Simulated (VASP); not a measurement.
# free-standing triangular V monolayer, spacing 3.002 A: fixed spin moments

Wanted: the E(M) curve of free-standing triangular V monolayer, spacing 3.002 A.

Main program and level: VASP 6.6.1; r2SCAN, spin-polarised from a ferromagnetic start (one magnetic atom a cell); plane waves and PAW (V_sv), in the first sound run; inputs show where later runs differ.

Report form: the programs' logs are mostly left out.

### Step 1. Starting point

The cell holds 1 atom: 1 V. Cell: a = 3.002 Å, b = 3.002 Å, c = 14.000 Å, α = 90.0°, β = 90.0°, γ = 120.0°. model lattice. Vacuum lies along c.

### Step 2. Free moment

The unconstrained run gives the moment and the energy to count from.

INCAR

```
SYSTEM = V
PREC = Normal
ENCUT = 350
EDIFF = 1E-06
NELM = 150
ISMEAR = 1
SIGMA = 0.05
LREAL = .FALSE.
ALGO = Normal
METAGGA = R2SCAN
LASPH = .TRUE.
NBANDS = 18
ISPIN = 2
MAGMOM = 2
LMAXMIX = 4
LORBIT = 11
LWAVE = .FALSE.
LCHARG = .FALSE.
KPAR = 2
AMIX = 0.2
BMIX = 1E-04
AMIX_MAG = 0.8
BMIX_MAG = 1E-04
NEDOS = 1500
```

POSCAR

```
V
1.0
    3.0020000000      0.0000000000      0.0000000000
   -1.5010000000      2.5998080000      0.0000000000
    0.0000000000      0.0000000000     14.0000000000
V
1
Direct
    0.0000000000      0.0000000000      0.5000000000
```

KPOINTS

```
Automatic mesh
0
Gamma
12 12 1
0 0 0
```

PAW data sets: V_sv (PBE family, release 64).

Run with:

```console
> mpirun -np 2 vasp_std
```

The job ended after 70 s (2 MPI ranks of Intel Xeon 6975P-C (Granite Rapids), shared host; peak memory 0.3 GiB; 2.3 min of CPU time).

The cell holds one magnetic atom, so no antiferromagnetic order fits into it. SCAN-type functionals tend to overstate the moments of itinerant magnets. The PAW data sets were made with PBE, which is usual practice but a small mismatch for other functionals.

This step gave:

- electronic cycles: 37
- electrons: 13
- free energy (TOTEN): -11.71 eV
- energy at zero smearing: -11.71 eV
- Fermi energy: -2.270 eV
- moment of the cell, from the last line of the log: 3.996 μB
- metallic: yes
- DOS at the Fermi level: 1.325 states/eV/cell

Spin moment in the PAW sphere by atom:

```
atom  spin moment in the PAW sphere (μB)
  V1                                2.99
```

The density of states has structure finer than the step of the table below, so its rows give means over 1 eV, whole bins alone (the curve runs from -12.0 to 7.97 eV). Peaks (eV: height): total up -1.5: 3.64, -1.3: 3.65, -0.8: 3.56, 0.3: 3.25; total down 1.6: 6.08, 3.7: 5.19, 4.6: 2.28, 7.2: 3.20; V s up -3.4: 0.243, 4.9: 0.263, 5.4: 0.249, 5.9: 0.219; V s down -2.8: 0.140, -1.7: 0.215, -0.8: 0.196, 0.0: 0.240; V p up -0.3: 0.254, 5.3: 0.159, 6.6: 0.137, 7.1: 0.158.

Table of density of states by energy, zero at the Fermi level; means over each step; 7 of 8 lines; values in states/eV/cell:

```
energy (eV)  total up  total down   V s up  V s down   V p up  V p down  V d up
         -7         0           0        0         0        0         0       0
         -6   0.00392           0  0.00110         0        0         0  2.9e-4
         -5     0.133           0   0.0354         0  0.00185         0  0.0101
         -4     0.143           0   0.0331         0  0.00532         0  0.0145
         -3     0.541      0.0605   0.0576    0.0146   0.0164    3.7e-4   0.237
         -2     0.641       0.168   0.0112    0.0365   0.0170   0.00443   0.434
         -1      2.53       0.183   0.0318    0.0325   0.0447   0.00905    1.82
          0      1.33       0.358  0.00377    0.0360   0.0296    0.0132    1.08
          1     0.551       0.348  0.00411    0.0117   0.0146    0.0163   0.443
          2     0.328        1.97  0.00584   0.00530   0.0228    0.0744   0.154
          3     0.255        1.04  0.00409   0.00266   0.0247   0.00573  0.0807
          4     0.286        1.56  0.00180   0.00865   0.0200   0.00407  0.0343
          5     0.703       0.830   0.0619   0.00344   0.0417    0.0140  0.0988
          6     0.714       0.684   0.0356   0.00401   0.0330    0.0197  0.0495
          7     0.870       0.729   0.0390   0.00536   0.0505    0.0180  0.0564
```

### Step 3. Fixed spin moment, fixed moment 0

This step: r2SCAN, zero-moment start; plane waves and PAW (V_sv) (VASP 6.6.1).

NUPDOWN fixes the difference of up and down electrons.

Changes to INCAR since step 2:

```diff
@@ -11,5 +11,5 @@
 LASPH = .TRUE.
-NBANDS = 18
+NBANDS = 13
 ISPIN = 2
-MAGMOM = 2
+MAGMOM = 0
 LMAXMIX = 4
@@ -23,2 +23,2 @@
 BMIX_MAG = 1E-04
-NEDOS = 1500
+NUPDOWN = 0
```

POSCAR is that of step 2.

KPOINTS is that of step 2.

Run with:

```console
> mpirun -np 2 vasp_std
```

Wall time 47 s (2 MPI ranks); peak memory 0.29 GiB.

This run allows spin, but its moments start at zero, where symmetry between the spins tends to hold them, although V can carry a moment. Its electron count is odd, so without a moment it is a metal by construction.

This step gave:

- free energy (TOTEN): -10.60 eV
- energy at zero smearing: -10.60 eV

The spin moment in the PAW sphere vanishes on all atoms.

Energy at zero smearing: -10.59963 eV.

### Step 4. Fixed spin moment, fixed moment 0.86

This step: r2SCAN, spin-polarised, total moment fixed; plane waves and PAW (V_sv) (VASP 6.6.1).

Changes to INCAR since step 3:

```diff
@@ -13,3 +13,3 @@
 ISPIN = 2
-MAGMOM = 0
+MAGMOM = 0.86
 LMAXMIX = 4
@@ -23,2 +23,2 @@
 BMIX_MAG = 1E-04
-NUPDOWN = 0
+NUPDOWN = 0.86
```

POSCAR is that of step 3.

KPOINTS is that of step 3.

Run with:

```console
> mpirun -np 2 vasp_std
```

Run time: 48 s. Hardware: 2 MPI ranks; peak memory 0.29 GiB.

Numbers from this step:

* electronic cycles: 33
* free energy (TOTEN): -10.69 eV
* energy at zero smearing: -10.69 eV
* moment of the cell, from the last line of the log: 0.86 μB

Spin moment in the PAW sphere by atom:

```
atom  spin moment in the PAW sphere (μB)
  V1                               0.763
```

Energy at zero smearing: -10.69249 eV.

### Step 5. Fixed spin moment, fixed moment 1.71

Changes to INCAR since step 4:

```diff
@@ -13,3 +13,3 @@
 ISPIN = 2
-MAGMOM = 0.86
+MAGMOM = 1.71
 LMAXMIX = 4
@@ -23,2 +23,2 @@
 BMIX_MAG = 1E-04
-NUPDOWN = 0.86
+NUPDOWN = 1.71
```

POSCAR is that of step 4.

KPOINTS is that of step 4.

Run with:

```console
> mpirun -np 2 vasp_std
```

Run time: 97 s. Hardware: 2 MPI ranks; peak memory 0.3 GiB; 3.2 min of CPU time.

Energy at zero smearing: -10.94402 eV.

### Step 6. Fixed spin moment, fixed moment 2.57

Changes to INCAR since step 5:

```diff
@@ -13,3 +13,3 @@
 ISPIN = 2
-MAGMOM = 1.71
+MAGMOM = 2.57
 LMAXMIX = 4
@@ -23,2 +23,2 @@
 BMIX_MAG = 1E-04
-NUPDOWN = 1.71
+NUPDOWN = 2.57
```

POSCAR is that of step 5.

KPOINTS is that of step 5.

Run with:

```console
> mpirun -np 2 vasp_std
```

Run time: 66 s. Hardware: 2 MPI ranks; peak memory 0.3 GiB; 2.2 min of CPU time.

Spin moment in the PAW sphere by atom:

```
atom  spin moment in the PAW sphere (μB)
  V1                                2.04
```

Energy at zero smearing: -11.33260 eV.

### Step 7. Fixed spin moment, fixed moment 3.43

Changes to INCAR since step 6:

```diff
@@ -13,3 +13,3 @@
 ISPIN = 2
-MAGMOM = 2.57
+MAGMOM = 3.43
 LMAXMIX = 4
@@ -23,2 +23,2 @@
 BMIX_MAG = 1E-04
-NUPDOWN = 2.57
+NUPDOWN = 3.43
```

POSCAR is that of step 6.

KPOINTS is that of step 6.

Run with:

```console
> mpirun -np 2 vasp_std
```

The job ended after 35 s (2 MPI ranks; peak memory 0.29 GiB).

Spin moment in the PAW sphere by atom:

```
atom  spin moment in the PAW sphere (μB)
  V1                                2.66
```

Energy at zero smearing: -11.67116 eV.

### Step 8. Fixed spin moment, fixed moment 4.28

Changes to INCAR since step 7:

```diff
@@ -13,3 +13,3 @@
 ISPIN = 2
-MAGMOM = 3.43
+MAGMOM = 4.28
 LMAXMIX = 4
@@ -23,2 +23,2 @@
 BMIX_MAG = 1E-04
-NUPDOWN = 3.43
+NUPDOWN = 4.28
```

POSCAR is that of step 7.

KPOINTS is that of step 7.

Run with:

```console
> mpirun -np 2 vasp_std
```

It took 2.4 min on 2 MPI ranks; peak memory 0.3 GiB.

The electronic loop did not meet EDIFF within NELM cycles, so this run is left out of the comparison.

### Step 9. Fixed spin moment, fixed moment 5.14

Changes to INCAR since step 8:

```diff
@@ -13,3 +13,3 @@
 ISPIN = 2
-MAGMOM = 4.28
+MAGMOM = 5.14
 LMAXMIX = 4
@@ -23,2 +23,2 @@
 BMIX_MAG = 1E-04
-NUPDOWN = 4.28
+NUPDOWN = 5.14
```

POSCAR is that of step 8.

KPOINTS is that of step 8.

Run with:

```console
> mpirun -np 2 vasp_std
```

The job ended after 3.8 min (2 MPI ranks; peak memory 0.3 GiB).

The electronic loop did not meet EDIFF within NELM cycles, so this run is left out of the comparison.

### Step 10. Fixed spin moment, fixed moment 5.99

Changes to INCAR since step 9:

```diff
@@ -13,3 +13,3 @@
 ISPIN = 2
-MAGMOM = 5.14
+MAGMOM = 5.99
 LMAXMIX = 4
@@ -23,2 +23,2 @@
 BMIX_MAG = 1E-04
-NUPDOWN = 5.14
+NUPDOWN = 5.99
```

POSCAR is that of step 9.

KPOINTS is that of step 9.

Run with:

```console
> mpirun -np 2 vasp_std
```

Wall time 30 s (2 MPI ranks); peak memory 0.29 GiB; 58 s of CPU time.

Energy at zero smearing: 6.24599 eV.

### Step 11. Summary

This step: fixed spin moments, r2SCAN; plane waves and PAW (VASP 6.6.1).

Derived from the runs above.

Numbers from this step:

| Property | Result |
| --- | --- |
| free moment | 3.996 μB |
| magnetic energy | 1111 meV/magnetic atom |

Table of energy above the free run by moment of the cell:

```
moment of the cell (μB)  energy above the free run (meV/magnetic atom)
                   0.00                                           1111
                   0.86                                           1018
                   1.71                                            767
                   2.57                                            378
                   3.43                                           39.7
                   5.99                                          17957
```

### Step 12. Summary of results

| Quantity | Value |
| --- | --- |
| free moment | 4.00 μB |

In words: Left free, the cell holds 4.00 μB. Forcing 5.99 μB costs 17957 meV a magnetic atom. Magnetism lowers the energy, by the amount in the table.

[Lines on the potential files, build, host, timing and source positions are cut from VASP's logs without a mark.]

[Logs are printed without paths, hosts, clocks, repeated set-up lines and the standing remarks that a program may print on its own settings, such as how far it seeks lower states.]

[Hosts, paths, dates, database ids (printed as entryN), source tags and the programs' standing remarks are cut or masked in the printed files.]

[Runs that stopped without an error message from VASP are left out.]

[In band tables of VASP the shares of atoms and orbitals are scaled to a sum of 1 inside the atoms' spheres.]
